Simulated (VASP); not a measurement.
A run of VASP 6.6.1:

The input POSCAR:

```
AgPb2
1.0
   -0.0010791000     -0.0008025900      5.9374812900
    3.6393202800     -3.6393771800      2.9685714500
    3.6396566900      3.6386344900     -2.9698941200
Ag Pb
2 4
Direct
    0.2507020000      0.9867130000      0.9926780000
    0.7675480000      0.0062270000      0.0102590000
    0.6560370000      0.5068750000      0.8065730000
    0.1509140000      0.1928430000      0.5115380000
    0.3474510000      0.4984710000      0.1855550000
    0.8612630000      0.7978380000      0.5132180000
```

The input INCAR.step1:

```
PREC = Accurate
ENCUT = 520
ISMEAR = -5
SIGMA = 0.1
LREAL = False
LASPH = True
NELM = 100
LMAXMIX = 4
NBANDS = 48
GGA = PE
ALGO = Normal
EDIFF = 1E-4
LWAVE = True
LCHARG = False
```

INCAR.step2

```
PREC = Accurate
ENCUT = 520
EDIFF = 1E-6
ISMEAR = -1
SIGMA = 0.1
LREAL = False
LASPH = True
NELM = 100
ALGO = Normal
ISIF = 2
LWAVE = False
LCHARG = False
LMAXMIX = 4
METAGGA = R2SCAN
LMIXTAU = True
LORBIT = 11
NBANDS = 48
ISTART = 1
```

File KPOINTS:

```
Automatic mesh
0
Gamma
  4 4 4
```

Potentials or basis: VASP PAW PBE potentials, release 64 (Ag, Pb_d).

Launch:

```bash
$ cat potpaw_PBE.64/Ag/POTCAR potpaw_PBE.64/Pb_d/POTCAR > POTCAR
$ cp INCAR.step1 INCAR
$ mpirun -np 1 vasp_std > vasp.out
$ cp INCAR.step2 INCAR
$ mpirun -np 1 vasp_std > vasp.out
```

Hardware: 1 thread of Intel(R) Xeon(R) 6975P-C (Granite Rapids), with other jobs on the host.

Problem. Estimate the wall time of this run.

Solution. Run time: 8.8 min on 1 thread of Intel(R) Xeon(R) 6975P-C (Granite Rapids), with other jobs on the host, peak memory 0.48 GiB. Counts: scf iterations 9, k points 36.
